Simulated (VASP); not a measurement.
Calculation: PBE GGA, VASP's PBE PAW potentials (set 64) (plane waves; VASP).

VASP ran on this input.

### INCAR
```
! general
SYSTEM  = Bi2Se3 monolayer
PREC    = Normal
ENCUT   = 400   ! plane-wave cut-off (eV)
LREAL   = .False.   ! projection in real space or not
LASPH   = .True.   ! aspherical one-centre terms

! electronic loop
EDIFF   = 1E-6
NELM    = 100   ! most electronic steps
NELMIN  = 4
ALGO    = Normal
LMAXMIX = 4

! smearing
ISMEAR  = 0
SIGMA   = 0.05

! functional
GGA     = PE   ! PBE

! output
LWAVE   = .True.
LCHARG  = .False.
LORBIT  = 11   ! lm-projected
LVHAR   = .True.
```

File POSCAR:
```
Bi2Se3 monolayer
1
    4.1888660194    -0.0000000000    -0.0000000000
   -2.0944330096     3.6276643398    -0.0000000000
    0.0000000000     0.0000000000    24.6255351759
Bi Se
2 3
Direct
  0.3333330000   0.6666670000   0.4208311761
  0.0000000000   0.0000000000   0.5791688239
  0.0000000000   0.0000000000   0.3574557967
  0.6666670000   0.3333330000   0.5000000000
  0.3333330000   0.6666670000   0.6425442033
```

File KPOINTS:
```
Automatic mesh
0
Gamma
12 12 1
0 0 0
```

POTCAR, in this order: Bi_d Se (PBE.64 set). Program: vasp_std. Read from the step before: WAVECAR.

The run wrote:

OSZICAR:
```
       N       E                     dE             d eps       ncg     rms          rms(c)
DAV:   1    -0.202245734190E+02   -0.20225E+02   -0.10606E-04   816   0.778E-02    0.333E-04
DAV:   2    -0.202245734351E+02   -0.16118E-07   -0.62781E-08   592   0.204E-03    0.221E-04
DAV:   3    -0.202245734394E+02   -0.43046E-08   -0.22276E-08   560   0.101E-03    0.214E-04
DAV:   4    -0.202245734424E+02   -0.29549E-08   -0.94658E-09   556   0.761E-04
   1 F= -.20224573E+02 E0= -.20224573E+02  d E =-.336546E-17
```

OUTCAR:
```
------------------------ aborting loop because EDIFF is reached ----------------------------------------
  FORCE on cell =-STRESS in cart. coord.  units (eV):
  Direction    XX          YY          ZZ          XY          YZ          ZX
  --------------------------------------------------------------------------------------
  Total       -0.0861729     -0.0861729      0.0173644     -0.0000000      0.0000000     -0.0000000
  in kB       -0.3689540     -0.3689540      0.0743467     -0.0000000      0.0000000     -0.0000000
  external PRESSURE =      -0.2211871 kB  Pullay stress =       0.0000000 kB
  volume of cell :      374.20
      direct lattice vectors                 reciprocal lattice vectors
     4.188866019  0.000000000  0.000000000     0.238728094  0.137829731  0.000000000
    -2.094433010  3.627664340  0.000000000     0.000000000  0.275659462  0.000000000
     0.000000000  0.000000000 24.625535176     0.000000000  0.000000000  0.040608255
 POSITION                                       TOTAL-FORCE (eV/Angst)
 -----------------------------------------------------------------------------------
     -0.00000      2.41844     10.36319         0.000000      0.000000     -0.011138
      0.00000      0.00000     14.26234        -0.000000     -0.000000      0.011138
      0.00000      0.00000      8.80254        -0.000000     -0.000000     -0.005256
      2.09444      1.20922     12.31277         0.000000     -0.000000     -0.000000
     -0.00000      2.41844     15.82299         0.000000     -0.000000      0.005256
 -----------------------------------------------------------------------------------
    total drift:                                0.002159     -0.001246      0.000587
  FREE ENERGIE OF THE ION-ELECTRON SYSTEM (eV)
  ---------------------------------------------------
  free  energy   TOTEN  =       -20.2245734424 eV

  energy  without entropy=      -20.2245734424  energy(sigma->0) =      -20.22457344

 total charge

# of ion       s       p       d       tot
------------------------------------------
    1        1.623   1.037   9.957  12.616
    2        1.623   1.037   9.957  12.616
    3        1.482   2.271   0.018   3.772
    4        1.469   2.318   0.018   3.806
    5        1.482   2.271   0.018   3.772
--------------------------------------------------
tot          7.679   8.934  19.968  36.582
```
(Selected blocks of OUTCAR.)

The cell is a sheet with vacuum, built from Bi2Se3 (tetradymite).
